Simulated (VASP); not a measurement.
# CH₂BrF: constrained molecular dynamics

CH₂BrF, molecule in box, 5 atoms in the cell. PBE, constrained or biased molecular dynamics; PAW potentials F, C, Br, H (PBE set).

Held coordinates: R 2 4.

## Input

INCAR:
```
PREC = Normal
EDIFF = 1E-5
LREAL = False
ALGO = Normal
NELMIN = 4
ISYM = 0
LWAVE = False
LCHARG = False
IBRION = 0
ISIF = 2
TEBEG = 300
POTIM = 1.0
RANDOM_SEED = 906849 0 0
ENCUT = 400
ISMEAR = 0
SIGMA = 0.02
MDALGO = 2
SMASS = 0
LBLUEOUT = True
NSW = 40
```

KPOINTS:
```
k-points
0
Gamma
  1 1 1
```

ICONST:
```
R 2 4 0
R 2 1 7
A 4 2 1 7
M 2 4 1 7
P 2 4 2 1 7
W 2 4 1.31 9 14 7
cX 2 7
X 4 7
```

POSCAR:
```
H2CBrF
1.0
    8.5000000000      0.0000000000      0.0000000000
    0.0000000000      8.0000000000      0.0000000000
    0.0000000000      0.0000000000      8.0000000000
F C Br H
1 1 1 2
Direct
    0.6241764800      0.6177687500      0.5066624900
    0.5610117700      0.4630937500      0.4958625000
    0.3616117600      0.4698687400      0.3793875000
    0.6383882400      0.3822312500      0.4237375000
    0.5375176500      0.4149937500      0.6206125000
```

Commands:
```
cat potpaw_PBE.64/F/POTCAR potpaw_PBE.64/C/POTCAR potpaw_PBE.64/Br/POTCAR potpaw_PBE.64/H/POTCAR > POTCAR
mpirun -np 1 vasp_gam > vasp.out
```

## Result

- Mean force dA/dxi (eV per unit): -0.27

The thermostat is set to 300 K; after its first fifth the run averages 307 K.

The constraints are off by 5.0e-06 at most, with SHAKETOL = 1e-05.

ICONST:
```
R 2 4 0
R 2 1 7
A 4 2 1 7
M 2 4 1 7
P 2 4 2 1 7
W 2 4 1.31 9 14 7
cX 2 7
X 4 7
```

REPORT:
```
MDALGO =   2
               SCALING =       0
                 CNEXP =     9.000   14.000
           EQUI_REGIME =      0
          SHAKEMAXITER =      1000
              SHAKETOL =   0.100000E-04
          SHAKETOLSOFT =   0.100000E-04
              SHAKESCA =    2.00000000
           RANDOM_SEED =            906849                0                0

   original number of atomic DOF:         12
   number of independent constraints:      1
   number of active DOF:                  11

========================================
         MD step No.       1
========================================

  Atomic velocities initialized by STEP_tb

  >Monit_coord
   mc> R          1.35162
   mc> A          1.91566
   mc> M          0.71001
   mc> P          0.80504
   mc> W          0.87707
   mc> cX         4.76860
   mc> X          0.63839

  SHAKE converged in   13 steps

  >Const_coord
   cc> R    1.08811   1.08810 -0.311518E-05

  >Blue_moon
        lambda        |z|^(-1/2)    GkT           |z|^(-1/2)*(lambda+GkT)
   b_m>  0.122072E+01  0.960803E+00 -0.872714E-14  0.117287E+01

  >Energies
                    E_tot             E_pot             E_kin               EPS                ES
[... 57 lines left out ...]
   mc> M          0.70434
   mc> P          0.80171
   mc> W          0.87706
   mc> cX         4.80595
   mc> X          0.65298

  SHAKE converged in   11 steps

  >Const_coord
   cc> R    1.08811   1.08811  0.268533E-05

  >Blue_moon
        lambda        |z|^(-1/2)    GkT           |z|^(-1/2)*(lambda+GkT)
   b_m> -0.262852E+00  0.960803E+00 -0.123533E-13 -0.252549E+00

  >Energies
                    E_tot             E_pot             E_kin               EPS                ES
   e_b>   -0.21732042E+02   -0.21847885E+02    0.12746156E+00    0.38322724E-04   -0.10934408E-01

  >Temperature
               T_sim     T_inst
   tmprt>    300.000    268.931

  >Thermostat:
           s(n+1) sdot(n+1)      s(n)   sdot(n)        Qs
   s_b>  -0.03749   0.00017  -0.03845   0.00175   0.00336

           RANDOM_SEED =            906849               30                0
```

Limits: the run is only 0.04 ps long, so its averages are rough.

VASP 6.6.1 took 154 s on 1 core (Intel Xeon Platinum 8259CL @ 2.50GHz (Skylake/Cascade Lake)), a shared host.
